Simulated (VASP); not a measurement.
Here is the system:

```xyz
4
Lattice="4.1820 0.0000 0.0000 0.0000 4.1820 0.0000 0.0000 0.0000 4.1820" Properties=species:S:1:pos:R:3 pbc="T T T"
Sc     0.1200     0.0500     0.0000
Al     0.0000     2.0910     2.0910
Al     2.0910     0.0000     2.0910
Al     2.0910     2.0910     0.0000
```

Level of theory: PBE GGA, VASP's PBE PAW potentials (set 64) (plane waves; VASP). Settings: 400 eV cut-off, 6×6×6 Γ-centred mesh, first-order Methfessel-Paxton smearing of 0.10 eV, potentials Sc_sv Al.

Task: The ions are relaxed. Which structure does the run end with?

Result: 
```xyz
4
Lattice="4.1820 0.0000 0.0000 0.0000 4.1820 0.0000 0.0000 0.0000 4.1820" Properties=species:S:1:pos:R:3 pbc="T T T"
Sc     0.0300     0.0132     0.0000
Al     0.0298     2.1032     2.0910
Al     2.1211     0.0125     2.0910
Al     2.1210     2.1031     0.0000
```
Space group Pm-3m (221), at a tolerance of 0.03 Å.

Task: How much energy does the relaxation gain?

Result: The energy (σ→0) changes by -16.8 meV/atom, in 6 ionic steps.

```json
[
 {"step": "1", "E(σ→0) (eV)": "-19.1574", "max force (eV/Å)": "1.032", "pressure (GPa)": "-3.87", "volume (Å³)": "73.14"},
 {"step": "2", "E(σ→0) (eV)": "-19.2100", "max force (eV/Å)": "0.468", "pressure (GPa)": "-4.18", "volume (Å³)": "73.14"},
 {"step": "3", "E(σ→0) (eV)": "-19.2226", "max force (eV/Å)": "0.107", "pressure (GPa)": "-4.24", "volume (Å³)": "73.14"},
 {"step": "4", "E(σ→0) (eV)": "-19.2235", "max force (eV/Å)": "0.079", "pressure (GPa)": "-4.25", "volume (Å³)": "73.14"},
 {"step": "5", "E(σ→0) (eV)": "-19.2244", "max force (eV/Å)": "0.017", "pressure (GPa)": "-4.25", "volume (Å³)": "73.14"},
 {"step": "6", "E(σ→0) (eV)": "-19.2245", "max force (eV/Å)": "0.008", "pressure (GPa)": "-4.26", "volume (Å³)": "73.14"}
]
```

The compound is Al3Sc in the L1_2 structure. In the starting cell atoms are displaced from their ideal sites. This run relaxes the ions in a fixed cell. Symmetry was kept, so distortions that lower it aren't found.
